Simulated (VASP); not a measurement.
# LuF3 (P6/mmm) in VASP: single point with PBE

Aim: the single point of LuF3 with PBE.

Program: VASP 6.6.1. These are calculated values, not measurements. Logs are shortened: lines on timing, memory, paths and dates and some standing lists are left out, and cuts for length are marked.

## 1. The cell of the first run

It takes space group P6/mmm (No. 191, hexagonal). The conventional cell has a = 4.174 Å, b = 4.174 Å, c = 8.163 Å, α = 90.00°, β = 90.00°, γ = 120.00°. Lu (site symmetry 6/mmm) has 2 F at 1.96 Å within 2.6 Å. F (site symmetry 6/mmm) has 2 F at 2.12 Å within 2.8 Å. Within 2.6 Å of F (site symmetry 6mm) lie 1 Lu at 1.96 Å and 1 F at 2.12 Å.

The cell was generated, and may not be a known phase.

## 2. Single point, PBE

INCAR

```
  ALGO = Normal
  EDIFF = 1E-6
  ENCUT = 600
  GGA = PE
  GGA_COMPAT = False
  ISIF = 2
  ISMEAR = 0
  LASPH = True
  LCHARG = False
  LREAL = False
  LWAVE = False
  NBANDS = 31
  NELM = 120
  PREC = Accurate
  SIGMA = 0.1
```

KPOINTS

```
k-points
0
Gamma
  6 6 2
```

POSCAR

```
LuF3
1.0
    4.1737324326     -0.0000000037      0.0000000000
   -2.0868662131      3.6145583171      0.0000000000
    0.0000000000      0.0000000000      8.1631673855
Lu F
1 3
Direct
    0.0000000000      0.0000000000      0.0000000000
    0.0000000000      0.0000000000      0.5000000000
    0.0000000000      0.0000000000      0.7601801214
    0.0000000000      0.0000000000      0.2398198786
```

Potentials or basis: VASP PAW PBE potentials, release 64 (Lu, F).

Launch:

```sh
cat potpaw_PBE.64/Lu/POTCAR potpaw_PBE.64/F/POTCAR > POTCAR
mpirun -np 1 vasp_std > vasp.out
```

OUTCAR:

```text
EDIFF = 1E-6
   ENCUT = 600
   GGA = PE
   ISIF = 2
   ISMEAR = 0
   LASPH = True
   LREAL = False
   NELM = 120
   PREC = Accurate

 ion  position               nearest neighbor table
   1  0.000  0.000  0.000-   3 1.96   4 1.96
   2  0.000  0.000  0.500-
   3  0.000  0.000  0.760-   1 1.96
   4  0.000  0.000  0.240-   1 1.96

  LATTYP: Found a hexagonal cell.
 ALAT       =     4.1737324326
 C/A-ratio  =     1.9558434848

  Lattice vectors:

 A1 = (   4.1737324326,  -0.0000000037,   0.0000000000)
 A2 = (  -2.0868662131,   3.6145583171,   0.0000000000)
 A3 = (   0.0000000000,   0.0000000000,   8.1631673855)

Analysis of symmetry for initial positions (statically):
=====================================================================
 Subroutine PRICEL returns:
 Original cell was already a primitive cell.

 Routine SETGRP: Setting up the symmetry group for a
 hexagonal supercell.

 Subroutine GETGRP returns: Found 24 space group operations
 (whereof 24 operations were pure point group operations)
 out of a pool of 24 trial point group operations.

The static configuration has the point symmetry D_6h.

Analysis of symmetry for dynamics (positions and initial velocities):
=====================================================================
 Subroutine PRICEL returns:
 Original cell was already a primitive cell.

 Routine SETGRP: Setting up the symmetry group for a
 hexagonal supercell.

 Subroutine GETGRP returns: Found 24 space group operations
 (whereof 24 operations were pure point group operations)
 out of a pool of 24 trial point group operations.

The dynamic configuration has the point symmetry D_6h.

 Subroutine INISYM returns: Found 24 space group operations
 (whereof 24 operations are pure point group operations),
 and found     1 'primitive' translations

----------------------------------------------------------------------------------------

                                     Primitive cell

  volume of cell :     123.1512

[... 73 lines left out ...]
   ISTART =      0    job   : 0-new  1-cont  2-samecut
   ICHARG =      2    charge: 1-file 2-atom 10-const
   ISPIN  =      1    spin polarized calculation?
   LNONCOLLINEAR =      F non collinear calculations
   LSORBIT =      F    spin-orbit coupling
   LASPH  =      T    aspherical Exc in radial PAW
   ENCUT  =  600.0 eV  44.10 Ry    6.64 a.u.   8.34  8.34 16.30*2*pi/ulx,y,z
   NELM   =    120;   NELMIN=  2; NELMDL= -5     # of ELM steps
   EDIFF  = 0.1E-05   stopping-criterion for ELM
   LREAL  =      F    real-space projection
   EDIFFG = 0.1E-04   stopping-criterion for IOM
   NSW    =      0    number of steps for IOM
   IBRION =     -1    ionic relax: 0-MD 1-quasi-New 2-CG
   NFREE  =      0    steps in history (QN), initial steepest desc. (CG)
   ISIF   =      2    stress and relaxation
   ISYM   =      2    0-nonsym 1-usesym 2-fastsym
   POTIM  = 0.5000    time-step for ionic-motion
   TEBEG  =    0.0;   TEEND  =   0.0 temperature during run
   PSTRESS=    0.0 pullay stress
   NELECT =      46.0000    total number of electrons
   NUPDOWN=      -1.0000    fix difference up-down
   EMIN   =  10.00;   EMAX   =-10.00  energy-range for DOS
   EFERMI =   0.00;   METHOD = LEGACY
   ISMEAR =     0;   SIGMA  =   0.10  broadening in eV -4-tet -1-fermi 0-gaus
   EFERMI_NEDOS =   21; number of points for ismear=-14 and -15
   IALGO  =     38    algorithm
   IMIX   =      4    mixing-type and parameters
     AMIX     =   0.40;   BMIX     =  1.00
     AMIX_MAG =   1.60;   BMIX_MAG =  1.00
  volume/ion in A,a.u.               =      30.79       207.77
  Fermi-wavevector in a.u.,A,eV,Ry     =   1.179002  2.227991 18.912725  1.390046
  Thomas-Fermi vector in A             =   2.315321
   LORBIT       =      0    0 simple, 1 ext, 2 COOP (PROOUT), +10 PAW based schemes
   GGA     = PE    functional components
   LHFCALC =     F    Hartree Fock is set to
   AEXX    =    0.0000 exact exchange contribution
   IVDW    =     0    specifies the selected vdW correction
   LEPSILON=     F    determine dielectric tensor
   LRPA    =     F    only Hartree local field effects (RPA)
 non-spin polarized calculation
 Gauss-broadening in eV      SIGMA  =   0.10
  energy-cutoff  :      600.00
  volume of cell :      123.15
 maximum number of plane-waves:      4136
 NGX is ok and might be reduce to    36
   NGX = 17   NGY = 17   NGZ = 33

 number of electron      46.0000016 magnetization

 Free energy of the ion-electron system (eV)
  ---------------------------------------------------
  ext. energy  EPLUGINS =         0.00000000
  ---------------------------------------------------
  free energy    TOTEN  =       -15.55522523 eV

  energy without entropy =      -15.54580041  energy(sigma->0) =      -15.55051282

 E-fermi :  -3.7799     XC(G=0):  -6.5141

 val. band max:       -3.8839098090   @ k =   0.0000   0.0000   0.0000
 cond. band min:      -3.5673620444   @ k =   0.0000   0.0000   0.0000
 fundamental gap:      0.3165477646
 Fermi energy:        -3.7799400503

 k-point     1 :       0.0000    0.0000    0.0000
  band No.  band energies     occupation
      1     -60.0049      2.00000
      2     -31.1715      2.00000
      3     -30.8624      2.00000
      4     -30.8624      2.00000
      5     -25.9887      2.00000
      6     -24.6721      2.00000
[... 465 lines left out ...]
     30       2.4891      0.00000
     31       6.3409      0.00000

------------------------ aborting loop because EDIFF is reached ----------------------------------------

  FORCE on cell =-STRESS in cart. coord.  units (eV):
  Direction    XX          YY          ZZ          XY          YZ          ZX
  --------------------------------------------------------------------------------------
  -------------------------------------------------------------------------------------
  Total        0.0642128      0.0642128      0.8996713     -0.0000000      0.0000000      0.0000000
  in kB        0.8353980      0.8353980     11.7045820     -0.0000000      0.0000000      0.0000000
  external PRESSURE =       4.4584593 kB  Pullay stress =       0.0000000 kB

 VOLUME and BASIS-vectors are now :
 -----------------------------------------------------------------------------
  energy-cutoff  :      600.00
  volume of cell :      123.15
      direct lattice vectors                 reciprocal lattice vectors
     4.173732433 -0.000000004  0.000000000     0.239593701  0.138329487  0.000000000
    -2.086866213  3.614558317  0.000000000     0.000000000  0.276658975  0.000000000
     0.000000000  0.000000000  8.163167385     0.000000000  0.000000000  0.122501469

 POSITION                                       TOTAL-FORCE (eV/Angst)
 -----------------------------------------------------------------------------------
      0.00000      0.00000      0.00000         0.000000      0.000000     -0.000000
      0.00000      0.00000      4.08158         0.000000      0.000000     -0.000000
      0.00000      0.00000      6.20548        -0.000000      0.000000     -0.289195
      0.00000      0.00000      1.95769        -0.000000     -0.000000      0.289195
 -----------------------------------------------------------------------------------
    total drift:                                0.000000     -0.000000      0.000000

  FREE ENERGIE OF THE ION-ELECTRON SYSTEM (eV)
  ---------------------------------------------------
  free  energy   TOTEN  =       -15.5552252276 eV

  energy  without entropy=      -15.5458004114  energy(sigma->0) =      -15.55051282
```

stdout:

```text
POSCAR found type information on POSCAR LuF
 POSCAR found :  2 types and       4 ions
 scaLAPACK will be used
 LDA part: xc-table for (Slater+PW92), standard interpolation
 POSCAR, INCAR and KPOINTS ok, starting setup
 FFT: planning ... GRIDC
 FFT: planning ... GRID_SOFT
 FFT: planning ... GRID
 WAVECAR not read
 entering main loop
```

Wall time 98 s (1 thread of Intel Xeon 8481C, shared host); peak memory 0.32 GiB.

Results:

```
Free energy            : -15.5552 eV
Pressure               : 0.4 GPa
Largest force          : 0.289 eV/Å
Band gap on the k mesh : zero (bands 23 and 24 overlap by 0.38 eV)
```

Forces on the atoms (eV/Å):
```
Lu   0.000  0.000  0.000
F    0.000  0.000  0.000
F    0.000  0.000 -0.289
F    0.000  0.000  0.289
```

Levels at points of the mesh, in eV from the Fermi level:
```tsv
k point	band 20	band 21	band 22	band 23	band 24	band 25	band 26	band 27
(0.00, 0.00, 0.00)	-2.88	-1.86	-0.10	-0.10	0.21	2.58	2.58	5.32
(0.50, 0.00, 0.00)	-2.93	-0.27	-0.14	0.23	0.36	2.35	4.37	4.41
(0.00, 0.00, 0.50)	-2.31	-1.87	-0.24	-0.12	-0.12	2.58	2.58	5.13
(0.50, 0.00, 0.50)	-2.29	-0.29	-0.24	-0.16	0.37	2.35	4.38	4.41
```

Caveat: the k points lie up to 0.38 Å⁻¹ apart; semilocal functionals underestimate gaps, and a narrow one can read as zero; spin-orbit coupling is left out, which moves the levels of the heavy elements.

The gap in the log of VASP goes by the Fermi energy; the results here count the filled bands.